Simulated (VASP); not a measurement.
```yaml
crystal:
  lattice:
    - [4.90360, 0.00000, 0.00000]
    - [0.00000, 4.90360, 0.00000]
    - [0.00000, 0.00000, 4.90360]
  atoms:
    - { symbol: Si, position: [0.50000, 0.50000, 0.50000] }
    - { symbol: Si, position: [0.00000, 0.00000, 0.00000] }
    - { symbol: Mo, position: [0.25000, 0.00000, 0.50000] }
    - { symbol: Mo, position: [0.50000, 0.25000, 0.00000] }
    - { symbol: Mo, position: [0.50000, 0.75000, 0.00000] }
    - { symbol: Mo, position: [0.75000, 0.00000, 0.50000] }
    - { symbol: Mo, position: [0.00000, 0.50000, 0.75000] }
    - { symbol: Mo, position: [0.00000, 0.50000, 0.25000] }
```

All values below come from PBE GGA, VASP's PBE PAW potentials (set 64) (plane waves; VASP). Run with 480 eV cut-off, 10×10×10 Γ-centred mesh, first-order Methfessel-Paxton smearing of 0.10 eV, potentials Si Mo_sv.

Each row applies one change to this cell, which was relaxed at other settings and keeps the small stress of the first row; at a fixed cut-off the stress holds a Pulay part, so it need not integrate to ΔE exactly. Stress is in GPa, positive when the cell is compressed.

```tsv
change	ΔE (meV/atom)	σxx	σyy	σzz	largest shear component, with its sign (GPa)	largest force (eV/Å)
none	0.0	0.81	0.81	0.81	0.00	0.000
uniaxial strain of +0.5 % along z with the ions relaxed	0.1	0.11	0.11	-1.52	0.00	0.004
uniaxial strain of -0.5 % along z with the ions relaxed	1.0	1.52	1.52	3.24	0.00	0.004
uniaxial strain of +1.0 % along z with the ions relaxed	1.3	-0.57	-0.57	-3.74	0.00	0.000
uniaxial strain of -1.0 % along z with the ions relaxed	?	?	?	?	?	?
uniaxial strain of +1.5 % along z with the ions relaxed	3.5	-1.23	-1.23	-5.85	0.00	0.000
uniaxial strain of -1.5 % along z with the ions relaxed	6.4	3.02	3.02	8.46	0.00	0.000
uniaxial strain of +2.0 % along z with the ions relaxed	6.6	-1.88	-1.88	-7.87	0.00	0.000
uniaxial strain of -2.0 % along z with the ions relaxed	10.9	3.80	3.80	11.25	0.00	0.000
uniaxial strain of +2.5 % along z with the ions relaxed	10.7	-2.50	-2.50	-9.78	0.00	0.001
uniaxial strain of -2.5 % along z with the ions relaxed	?	?	?	?	?	?
uniaxial strain of +3.0 % along z with the ions relaxed	15.6	-3.11	-3.11	-11.61	0.00	0.000
uniaxial strain of -3.0 % along z with the ions relaxed	24.0	5.42	5.42	17.18	0.00	0.001
```

Problem. Some entries are withheld; supply them.

Solution. 
- uniaxial strain of -2.5 % along z with the ions relaxed, ΔE (meV/atom): 16.8
- uniaxial strain of -2.5 % along z with the ions relaxed, σxx: 4.60
- uniaxial strain of -2.5 % along z with the ions relaxed, σyy: 4.60
- uniaxial strain of -2.5 % along z with the ions relaxed, σzz: 14.16
- uniaxial strain of -2.5 % along z with the ions relaxed, largest shear component, with its sign (GPa): 0.00
- uniaxial strain of -2.5 % along z with the ions relaxed, largest force (eV/Å): 0.000
- uniaxial strain of -1.0 % along z with the ions relaxed, ΔE (meV/atom): 3.1
- uniaxial strain of -1.0 % along z with the ions relaxed, σxx: 2.26
- uniaxial strain of -1.0 % along z with the ions relaxed, σyy: 2.26
- uniaxial strain of -1.0 % along z with the ions relaxed, σzz: 5.79
- uniaxial strain of -1.0 % along z with the ions relaxed, largest shear component, with its sign (GPa): 0.00
- uniaxial strain of -1.0 % along z with the ions relaxed, largest force (eV/Å): 0.000

Failed runs are left out, and for metals the shear rows, which the mesh's noise covers.

The compound is Mo3Si in the A15 structure.
